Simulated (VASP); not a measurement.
Data:

```xyz
3
Lattice="1.7331 -3.0019 0.0000 1.7331 3.0019 0.0000 0.0000 0.0000 6.0014" Properties=species:S:1:pos:R:3 pbc="T T T"
Ti     1.7331     3.0019     6.0014
S      1.7331     1.0006     1.4126
S      1.7331    -1.0006     4.5888
```

Level of theory: r2SCAN meta-GGA, VASP's PBE PAW potentials (set 64) (plane waves; VASP 6.6.1). Numerical set-up: 520 eV cut-off, 7×7×4 Γ-centred mesh, Gaussian smearing of 0.050 eV, potentials Ti_sv S.

Problem. The ions and cell shape at fixed volume are relaxed. Give the cell that the relaxation ends in.

Solution. 
```xyz
3
Lattice="1.7190 -2.9774 0.0000 1.7190 2.9774 0.0000 0.0000 0.0000 6.1004" Properties=species:S:1:pos:R:3 pbc="T T T"
Ti     0.0000     0.0000     0.0000
S      1.7190     0.9925     1.3991
S      1.7190    -0.9925     4.7013
```
Space group P-3m1 (164), at a tolerance of 0.03 Å.

Problem. How much energy does the relaxation gain?

Solution. The energy (σ→0) changes by -4.6 meV/atom, in 6 ionic steps.

```tsv
step	E(σ→0) (eV)	max force (eV/Å)	pressure (GPa)	volume (Å³)
1	-33.4639	0.329	-2.79	62.45
2	-33.4719	0.143	-1.87	62.45
3	-33.4742	0.017	-1.07	62.45
4	-33.4768	0.004	-0.78	62.45
5	-33.4776	0.010	-0.49	62.45
6	-33.4776	0.010	-0.51	62.45
```

The compound is TiS2 in the 1T layered structure. This cell is one point of a volume scan, at 1.03 of the reference volume. Symmetry was kept, so distortions that lower it aren't found.
